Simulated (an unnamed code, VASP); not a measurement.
**Cross-check of SnTeSe between VASP and the unnamed code**

One calculation is typed for both programs; each brings its own data sets. How far apart do they land? The cell is taken from a series of runs on this material, whose earlier steps may have relaxed, scaled, displaced or heated it; both programs get it as it stands.

Program: the unnamed code. Level of theory: plane waves, with VASP 6.6.1 beside it; PBE. Results are calculated unless marked as measured.

## (1) The starting structure

The cell holds 3 atoms: 1 Sn, 1 Se and 1 Te. Cell: a = 3.993 Å, b = 3.933 Å, c = 30.000 Å, α = 90.0°, β = 90.0°, γ = 120.5°. Vacuum lies along c.

## (2) VASP: zone-centre phonons, PBE

Second derivatives magnify differences that forces hide, and they need a tight electronic threshold.

Lines of VASP's logs that name or quote its potential files are left out.

The input, INCAR:

```
SYSTEM = SnTeSe
PREC = Accurate
ENCUT = 500
EDIFF = 1E-08
NELM = 120
ISMEAR = 1
SIGMA = 0.2
LREAL = .FALSE.
ALGO = Normal
GGA = PE
NBANDS = 19
LORBIT = 11
LWAVE = .FALSE.
LCHARG = .FALSE.
ISIF = 2
IBRION = 8
LASPH = .TRUE.
GGA_COMPAT = .FALSE.
NELMDL = -8
KPAR = 2
```

The input, POSCAR:

```
SnTeSe
1.0
    3.9926122787      0.0000000000      0.0000000000
   -1.9963061393      3.3885495876      0.0000000000
    0.0000000000      0.0000000000     30.0000000000
Sn Se Te
1 1 1
Direct
    0.0010424712      0.0020849425      0.3354505880
    0.3348590352      0.6697180705      0.3877999770
    0.6640984935      0.3281969870      0.2734161016
```

The input, KPOINTS:

```
Automatic mesh
0
Gamma
12 12 1
0 0 0
```

Potentials, in the order of the species: Sn_d, Se and Te (PBE family, release 64).

The run is started by

```bash
$ mpirun -np 2 vasp_std
```

Numbers of over 12 decimals in the logs are rounded to 6 here.

What it wrote:

```text
[banner, memory and clock lines left out]
running    2 mpi-ranks, on    1 nodes
 distrk:  each k-point on    1 cores,    2 groups
 distr:  one band on    1 cores,    1 groups

 POSCAR found type information on POSCAR SnSeTe
 POSCAR found :  3 types and       3 ions
 LDA part: xc-table for (Slater+PW92), standard interpolation
 POSCAR, INCAR and KPOINTS ok, starting setup
 FFT: planning ... GRIDC
 FFT: planning ... GRID_SOFT
 FFT: planning ... GRID
 WAVECAR not read
 entering main loop
       N       E                     dE             d eps       ncg     rms          rms(c)
DAV:   1     0.165184072100E+03    0.16518E+03   -0.10034E+04  1970   0.973E+02
DAV:   2     0.647090990078E+01   -0.15871E+03   -0.15550E+03  2187   0.210E+02
DAV:   3    -0.106518195695E+02   -0.17123E+02   -0.17051E+02  2093   0.804E+01
DAV:   4    -0.111739906845E+02   -0.52217E+00   -0.52100E+00  2283   0.166E+01
DAV:   5    -0.111873085731E+02   -0.13318E-01   -0.13317E-01  2426   0.243E+00
DAV:   6    -0.111874470795E+02   -0.13851E-03   -0.13851E-03  2312   0.231E-01
DAV:   7    -0.111874529423E+02   -0.58629E-05   -0.58624E-05  2524   0.428E-02
DAV:   8    -0.111874530280E+02   -0.85674E-07   -0.85542E-07  2364   0.520E-03    0.588E+00
DAV:   9    -0.110177849442E+02    0.16967E+00   -0.54769E-01  2160   0.607E+00    0.355E+00
DAV:  10    -0.110124741967E+02    0.53107E-02   -0.28626E-01  1906   0.325E+00    0.807E-01
DAV:  11    -0.110057872662E+02    0.66869E-02   -0.65921E-02  2020   0.143E+00    0.297E-01
DAV:  12    -0.110049640273E+02    0.82324E-03   -0.45941E-03  1997   0.552E-01    0.209E-01
DAV:  13    -0.110049222390E+02    0.41788E-04   -0.14588E-03  2037   0.187E-01    0.833E-02
DAV:  14    -0.110048969086E+02    0.25330E-04   -0.51179E-04  2080   0.110E-01    0.315E-02
[...]
DAV:  24    -0.110051417090E+02   -0.28365E-05   -0.86317E-08  1702   0.943E-04    0.234E-04
DAV:  25    -0.110051425074E+02   -0.79846E-06   -0.52392E-09  1806   0.303E-04    0.222E-04
DAV:  26    -0.110051432101E+02   -0.70267E-06   -0.63273E-09  1501   0.231E-04    0.106E-04
DAV:  27    -0.110051435474E+02   -0.33729E-06   -0.18238E-09  1755   0.208E-04    0.618E-05
DAV:  28    -0.110051436588E+02   -0.11143E-06    0.42973E-10  1742   0.900E-05    0.233E-05
DAV:  29    -0.110051436975E+02   -0.38715E-07    0.10839E-09  1758   0.460E-05    0.146E-05
DAV:  30    -0.110051437144E+02   -0.16904E-07    0.11898E-09  1659   0.294E-05    0.966E-06
DAV:  31    -0.110051437183E+02   -0.38494E-08    0.12574E-09  1481   0.165E-05
   1 F= -.11005144E+02 E0= -.11004882E+02  d E =-.784223E-03
 Linear response reoptimize wavefunctions to high precision
DAV:   1    -0.110051437208E+02   -0.25016E-08    0.12603E-09  1726   0.107E-05
DAV:   2    -0.110051437208E+02    0.00000E+00    0.12587E-09  1249   0.451E-06
DAV:   3    -0.110051437208E+02   -0.18190E-10    0.12551E-09  1162   0.275E-06
 Linear response DOF=           9
 Linear response progress:
  Degree of freedom:   1/  9
       N       E                     dE             d eps       ncg     rms          rms(c)
RMM:   1    -0.209700298647E+00   -0.20970E+00    0.64148E-01  3327   0.126E+01
RMM:   2    -0.215199239397E+00   -0.54989E-02   -0.14231E-02  5095   0.875E-01    0.762E-02
RMM:   3    -0.215114405298E+00    0.84834E-04   -0.12090E-03  5599   0.240E-01    0.401E-02
RMM:   4    -0.214899396941E+00    0.21501E-03   -0.13183E-04  5699   0.762E-02    0.195E-02
RMM:   5    -0.214783499379E+00    0.11590E-03   -0.36164E-05  5550   0.319E-02    0.485E-03
RMM:   6    -0.214784451721E+00   -0.95234E-06   -0.15334E-05  6279   0.120E-02    0.261E-03
RMM:   7    -0.214791901167E+00   -0.74494E-05   -0.76135E-06  6021   0.470E-03    0.225E-04
RMM:   8    -0.214791257433E+00    0.64373E-06   -0.39280E-06  6355   0.195E-03    0.219E-04
RMM:   9    -0.214792396085E+00   -0.11387E-05   -0.24683E-06  6126   0.875E-04    0.381E-05
RMM:  10    -0.214792266856E+00    0.12923E-06   -0.15923E-06  6507   0.403E-04    0.166E-05
RMM:  11    -0.214792159397E+00    0.10746E-06   -0.10241E-06  6385   0.202E-04    0.125E-05
RMM:  12    -0.214792114564E+00    0.44833E-07   -0.68985E-07  6418   0.105E-04    0.594E-06
[...]
RMM:   6    -0.238446566065E+00    0.11981E-04   -0.70963E-06  3549   0.205E-02    0.686E-03
RMM:   7    -0.238497315189E+00   -0.50749E-04   -0.18266E-06  3432   0.911E-03    0.163E-03
RMM:   8    -0.238494472167E+00    0.28430E-05   -0.26686E-07  3437   0.399E-03    0.108E-03
RMM:   9    -0.238497048374E+00   -0.25762E-05   -0.14118E-07  3507   0.173E-03    0.497E-04
RMM:  11    -0.238501580494E+00   -0.15725E-05    0.14319E-07  3519   0.508E-04    0.584E-05
RMM:  12    -0.238502273786E+00   -0.69329E-06    0.45071E-08  3371   0.373E-04    0.115E-04
RMM:  13    -0.238501264024E+00    0.10098E-05    0.80908E-08  3360   0.300E-04    0.317E-05
RMM:  14    -0.238501338841E+00   -0.74817E-07    0.54312E-08  3652   0.119E-04    0.187E-05
RMM:  15    -0.238501459110E+00   -0.12027E-06   -0.99044E-09  3539   0.624E-05    0.774E-06
RMM:  16    -0.238501430230E+00    0.28880E-07    0.84383E-09  3433   0.433E-05    0.731E-06
RMM:  17    -0.238501490055E+00   -0.59826E-07    0.62312E-09  3392   0.303E-05    0.326E-06
RMM:  18    -0.238501482639E+00    0.74165E-08   -0.13607E-10  3393   0.176E-05    0.247E-06
 first order change of Fermi-energy   0.11580E+01
[...]
RMM:   9    -0.796966898499E-01   -0.31500E-06   -0.12947E-08  3334   0.169E-04    0.346E-05
RMM:  10    -0.796965801573E-01    0.10969E-06   -0.11420E-09  3430   0.753E-05    0.845E-06
RMM:  11    -0.796965779170E-01    0.22403E-08   -0.65894E-08  3696   0.251E-05    0.597E-06
 first order change of Fermi-energy   0.59209E-01
 force on displaced ion       2 direction 2 :  -0.000  -2.552  -0.166
 Linear response progress:
  Degree of freedom:   6/  9
       N       E                     dE             d eps       ncg     rms          rms(c)
RMM:   1    -0.112799298829E+00   -0.11280E+00    0.83165E-02  3680   0.144E+00
RMM:   2    -0.111203108621E+00    0.15962E-02   -0.26210E-03  2975   0.248E-01    0.828E-02
RMM:   3    -0.110975562075E+00    0.22755E-03   -0.25196E-04  3173   0.833E-02    0.436E-02
RMM:   4    -0.110930750681E+00    0.44811E-04   -0.61064E-05  2943   0.402E-02    0.266E-02
RMM:   5    -0.110906378294E+00    0.24372E-04   -0.32639E-05  3179   0.315E-02    0.884E-03
RMM:   6    -0.110901436895E+00    0.49414E-05   -0.24746E-06  3306   0.101E-02    0.368E-03
RMM:   7    -0.110900775359E+00    0.66154E-06   -0.51181E-07  3258   0.368E-03    0.868E-04
RMM:   8    -0.110903137893E+00   -0.23625E-05   -0.70371E-08  3091   0.156E-03    0.368E-04
RMM:   9    -0.110905139546E+00   -0.20017E-05   -0.49854E-08  3249   0.847E-04    0.198E-04
RMM:  10    -0.110906197820E+00   -0.10583E-05   -0.19289E-08  3300   0.502E-04    0.998E-05
RMM:  11    -0.110908137085E+00   -0.19393E-05   -0.57304E-08  3169   0.536E-04    0.742E-05
RMM:  12    -0.110908687883E+00   -0.55080E-06   -0.10176E-07  3285   0.264E-04    0.311E-05
RMM:  13    -0.110908820977E+00   -0.13309E-06   -0.59750E-08  3499   0.149E-04    0.280E-05
RMM:  14    -0.110908785486E+00    0.35491E-07    0.17559E-08  3474   0.822E-05    0.109E-05
RMM:  15    -0.110908808691E+00   -0.23205E-07   -0.75262E-08  3303   0.549E-05    0.778E-06
RMM:  16    -0.110908817752E+00   -0.90615E-08    0.18504E-08  3237   0.444E-05    0.413E-06
 first order change of Fermi-energy  -0.32172E+00
 force on displaced ion       2 direction 3 :  -0.000  -0.168  -7.649
 Linear response progress:
  Degree of freedom:   7/  9
       N       E                     dE             d eps       ncg     rms          rms(c)
RMM:   1    -0.434638161443E-01   -0.43464E-01    0.30389E-02  6323   0.888E-01
RMM:   2    -0.431932352108E-01    0.27058E-03   -0.20269E-03  4977   0.237E-01    0.578E-02
RMM:   3    -0.433098855105E-01   -0.11665E-03   -0.13891E-04  5500   0.693E-02    0.401E-02
RMM:   4    -0.434198116295E-01   -0.10993E-03   -0.16814E-05  5600   0.266E-02    0.138E-02
RMM:   5    -0.434756855206E-01   -0.55874E-04   -0.21324E-06  5665   0.103E-02    0.268E-03
RMM:   6    -0.434765953155E-01   -0.90979E-06   -0.17580E-07  5638   0.362E-03    0.417E-04
RMM:   7    -0.434776075495E-01   -0.10122E-05    0.18209E-08  5846   0.999E-04    0.214E-04
RMM:   8    -0.434781840929E-01   -0.57654E-06    0.56721E-09  5817   0.345E-04    0.465E-05
RMM:   9    -0.434782543723E-01   -0.70279E-07    0.21627E-08  6227   0.109E-04    0.232E-05
RMM:  10    -0.434782366243E-01    0.17748E-07    0.31763E-08  5906   0.376E-05    0.104E-05
RMM:  11    -0.434782333475E-01    0.32768E-08    0.40495E-09  5630   0.189E-05    0.260E-06
 first order change of Fermi-energy  -0.11472E-04
 force on displaced ion       3 direction 1 :  -1.951   0.001  -0.000
 Linear response progress:
  Degree of freedom:   8/  9
       N       E                     dE             d eps       ncg     rms          rms(c)
RMM:   1    -0.430639893048E-01   -0.43064E-01    0.28817E-02  3675   0.876E-01
RMM:   2    -0.427756392937E-01    0.28835E-03   -0.19377E-03  2901   0.232E-01    0.567E-02
RMM:   3    -0.428902751422E-01   -0.11464E-03   -0.12907E-04  3190   0.675E-02    0.382E-02
RMM:   4    -0.430064325095E-01   -0.11616E-03   -0.17847E-05  3241   0.274E-02    0.118E-02
RMM:   5    -0.430535389186E-01   -0.47106E-04   -0.20058E-06  3381   0.966E-03    0.284E-03
RMM:   6    -0.430537319450E-01   -0.19303E-06   -0.14662E-07  3273   0.319E-03    0.730E-04
RMM:   7    -0.430545656397E-01   -0.83369E-06   -0.55765E-08  3349   0.108E-03    0.289E-04
RMM:   8    -0.430552536862E-01   -0.68805E-06   -0.16832E-08  3176   0.393E-04    0.100E-04
RMM:   9    -0.430556010769E-01   -0.34739E-06    0.69695E-08  3429   0.182E-04    0.207E-05
RMM:  10    -0.430555672564E-01    0.33820E-07    0.46614E-08  3496   0.573E-05    0.851E-06
RMM:  11    -0.430555872724E-01   -0.20016E-07   -0.41623E-08  3408   0.245E-05    0.395E-06
RMM:  12    -0.430556058717E-01   -0.18599E-07   -0.11758E-08  3570   0.954E-06    0.225E-06
RMM:  13    -0.430556115072E-01   -0.56355E-08    0.74905E-09  3141   0.485E-06    0.115E-06
 first order change of Fermi-energy  -0.84121E-01
 force on displaced ion       3 direction 2 :  -0.000  -1.712  -0.060
 Linear response progress:
  Degree of freedom:   9/  9
       N       E                     dE             d eps       ncg     rms          rms(c)
RMM:   1    -0.764874148654E-01   -0.76487E-01    0.46180E-02  3691   0.101E+00
RMM:   2    -0.758417234834E-01    0.64569E-03   -0.21913E-03  3112   0.225E-01    0.905E-02
RMM:   3    -0.757155534882E-01    0.12617E-03   -0.19364E-04  3038   0.746E-02    0.613E-02
RMM:   4    -0.757911228723E-01   -0.75569E-04   -0.48557E-05  2968   0.354E-02    0.325E-02
RMM:   5    -0.757736286037E-01    0.17494E-04   -0.11496E-05  3176   0.195E-02    0.114E-02
RMM:   6    -0.757722732073E-01    0.13554E-05   -0.10434E-06  3049   0.671E-03    0.741E-03
RMM:   7    -0.757700551460E-01    0.22181E-05   -0.41257E-07  3192   0.397E-03    0.157E-03
RMM:   8    -0.757712673922E-01   -0.12122E-05   -0.35979E-08  3365   0.115E-03    0.426E-04
RMM:   9    -0.757735293515E-01   -0.22620E-05   -0.35456E-08  3177   0.730E-04    0.234E-04
RMM:  10    -0.757742932787E-01   -0.76393E-06   -0.17549E-08  3410   0.294E-04    0.118E-04
RMM:  11    -0.757754299323E-01   -0.11367E-05   -0.93209E-08  3065   0.433E-04    0.827E-05
RMM:  12    -0.757754980765E-01   -0.68144E-07   -0.12758E-07  3517   0.145E-04    0.350E-05
RMM:  13    -0.757758908557E-01   -0.39278E-06   -0.89284E-08  3095   0.169E-04    0.231E-05
RMM:  14    -0.757758743169E-01    0.16539E-07    0.11024E-07  3233   0.720E-05    0.168E-05
RMM:  15    -0.757758759528E-01   -0.16359E-08   -0.65653E-08  3378   0.680E-05    0.115E-05
 first order change of Fermi-energy  -0.83716E+00
 force on displaced ion       3 direction 3 :  -0.000  -0.060  -5.119
 Linear response finished
```

OUTCAR, selected parts (step 2):

```text
ion  position               nearest neighbor table
   1  0.001  0.002  0.335-   2 2.75   2 2.78   2 2.78   3 2.94   3 2.94   3 2.95
   2  0.335  0.670  0.388-   1 2.75   1 2.78   1 2.78
   3  0.664  0.328  0.273-   1 2.94   1 2.94   1 2.95

  LATTYP: Found a base centered orthorhombic cell.
 ALAT       =     3.9926122787
 B/A-ratio  =     1.6974097914
 C/A-ratio  =     7.5138776084

 Subroutine GETGRP returns: Found  2 space group operations
 (whereof  2 operations were pure point group operations)

The static configuration has the point symmetry C_1h.

 Found     43 irreducible k-points:

   k-points           NKPTS =     43   k-points in BZ     NKDIM =     43   number of bands    NBANDS=     19

   dimension x,y,z NGX =    30 NGY =   30 NGZ =  224
   dimension x,y,z NGXF=    60 NGYF=   60 NGZF=  448

   ENCUT  =  500.0 eV  36.75 Ry    6.06 a.u.   7.28  7.17 54.70*2*pi/ulx,y,z

   NELECT =      26.0000    total number of electrons

 k-points in reciprocal lattice and weights: Automatic mesh
   0.00000000  0.00000000  0.00000000       0.007
   0.08333333  0.00000000  0.00000000       0.028
   0.16666667  0.00000000  0.00000000       0.028
   0.25000000  0.00000000  0.00000000       0.028
   0.33333333  0.00000000  0.00000000       0.028
   0.41666667 -0.00000000  0.00000000       0.028
   0.50000000  0.00000000  0.00000000       0.014
   0.00000000  0.08333333  0.00000000       0.014
   0.08333333  0.08333333  0.00000000       0.028
[...]
0.16666667  0.41666667  0.00000000       0.014
   0.00000000  0.50000000  0.00000000       0.007

 average (electrostatic) potential at core
       1-110.1903       2 -61.0424       3 -96.9268

  Total        0.3729300      0.6606213      0.0320233      0.0000000      0.0014112      0.0000000
  in kB        1.4721282      2.6077796      0.1264108      0.0000000      0.0055706      0.0000000
  external PRESSURE =       1.4021062 kB  Pullay stress =       0.0000000 kB

  energy-cutoff  :      500.00
  volume of cell :      405.87
      direct lattice vectors                 reciprocal lattice vectors
     3.992612279  0.000000000  0.000000000     0.250462587  0.147555757  0.000000000
    -1.996306139  3.388549588  0.000000000     0.000000000  0.295111514  0.000000000
     0.000000000  0.000000000 30.000000000     0.000000000  0.000000000  0.033333333

 POSITION                                       TOTAL-FORCE (eV/Angst)
 -----------------------------------------------------------------------------------
     -0.00000      0.00706     10.06352        -0.000000     -0.000825     -0.008269
     -0.00000      2.26937     11.63400         0.000000      0.000721      0.017203
      1.99631      1.11211      8.20248         0.000000      0.000104     -0.008933
 -----------------------------------------------------------------------------------
    total drift:                                0.000000     -0.000157     -0.001497

 Eigenvectors and eigenvalues of the dynamical matrix
 ----------------------------------------------------

   1 f  =    6.333446 THz    39.794213 2PiTHz  211.261010 cm-1    26.193015 meV
             X         Y         Z           dx          dy          dz
     -0.000000  0.007065 10.063518    -0.000000   -0.023164   -0.704310
     -0.000000  2.269373 11.633999     0.000000    0.025608    0.696812
      1.996306  1.112112  8.202483     0.000000    0.002578    0.131154

   2 f  =    3.930493 THz    24.696018 2PiTHz  131.107148 cm-1    16.255207 meV
             X         Y         Z           dx          dy          dz
     -0.000000  0.007065 10.063518     0.000000    0.023434    0.371480
     -0.000000  2.269373 11.633999    -0.000000   -0.009041    0.521162
      1.996306  1.112112  8.202483    -0.000000   -0.016147   -0.767790

   3 f  =    3.674285 THz    23.086215 2PiTHz  122.560963 cm-1    15.195616 meV
             X         Y         Z           dx          dy          dz
     -0.000000  0.007065 10.063518     0.000000    0.708824   -0.034215
     -0.000000  2.269373 11.633999    -0.000000   -0.690421    0.010491
      1.996306  1.112112  8.202483    -0.000000   -0.138083    0.023235

   4 f  =    3.515965 THz    22.091463 2PiTHz  117.279984 cm-1    14.540858 meV
             X         Y         Z           dx          dy          dz
     -0.000000  0.007065 10.063518     0.721215   -0.000000    0.000000
     -0.000000  2.269373 11.633999    -0.671988    0.000000   -0.000000
      1.996306  1.112112  8.202483    -0.168168    0.000000   -0.000000

   5 f  =    2.416607 THz    15.183990 2PiTHz   80.609336 cm-1     9.994279 meV
             X         Y         Z           dx          dy          dz
     -0.000000  0.007065 10.063518    -0.337801   -0.000000    0.000000
     -0.000000  2.269373 11.633999    -0.553125   -0.000000    0.000000
      1.996306  1.112112  8.202483     0.761540    0.000000   -0.000000

   6 f  =    2.266977 THz    14.243836 2PiTHz   75.618211 cm-1     9.375459 meV
             X         Y         Z           dx          dy          dz
     -0.000000  0.007065 10.063518    -0.000000    0.365118   -0.003975
     -0.000000  2.269373 11.633999    -0.000000    0.528524   -0.010699
      1.996306  1.112112  8.202483     0.000000   -0.766212    0.011850

   7 f/i=    0.000990 THz     0.006220 2PiTHz    0.033020 cm-1     0.004094 meV
             X         Y         Z           dx          dy          dz
     -0.000000  0.007065 10.063518    -0.000000   -0.291341   -0.529236
     -0.000000  2.269373 11.633999    -0.000000   -0.237437   -0.431497
      1.996306  1.112112  8.202483    -0.000000   -0.302327   -0.548691

   8 f/i=    0.002684 THz     0.016864 2PiTHz    0.089528 cm-1     0.011100 meV
             X         Y         Z           dx          dy          dz
     -0.000000  0.007065 10.063518     0.604764   -0.000000   -0.000000
     -0.000000  2.269373 11.633999     0.492427   -0.000000   -0.000000
      1.996306  1.112112  8.202483     0.625920   -0.000000   -0.000000

   9 f/i=    0.007518 THz     0.047235 2PiTHz    0.250761 cm-1     0.031090 meV
             X         Y         Z           dx          dy          dz
     -0.000000  0.007065 10.063518     0.000000    0.527534   -0.290985
     -0.000000  2.269373 11.633999     0.000000    0.432281   -0.237548
      1.996306  1.112112  8.202483     0.000000    0.549712   -0.302581

 ELASTIC MODULI CONTR FROM IONIC RELAXATION (kBar)
 Direction    XX          YY          ZZ          XY          YZ          ZX
 --------------------------------------------------------------------------------
 XX         -46.8928    -26.9617    -75.3934     -0.0000     10.5684      0.0000
 YY         -26.9617    -49.4600    -76.5795     -0.0000    -14.0553     -0.0000
 ZZ         -75.3934    -76.5795   -166.2560     -0.0000     -2.1864     -0.0000
 XY          -0.0000     -0.0000     -0.0000     -3.9196     -0.0000      5.5008
 YZ          10.5684    -14.0553     -2.1864     -0.0000    -22.8204     -0.0000
 ZX           0.0000     -0.0000     -0.0000      5.5008     -0.0000    -70.8973
 --------------------------------------------------------------------------------
```

[end of part 1 of 2]

[Lines on the potential files, build, host, timing and source positions are cut from VASP's logs without a mark.]

[Logs are printed without paths, hosts, clocks, repeated set-up lines and the standing remarks that a program may print on its own settings, such as how far it seeks lower states.]

[Hosts, paths, dates, database ids (printed as entryN), source tags and the programs' standing remarks are cut or masked in the printed files.]

[VASP runs that did not converge can be left out without a line of their own.]
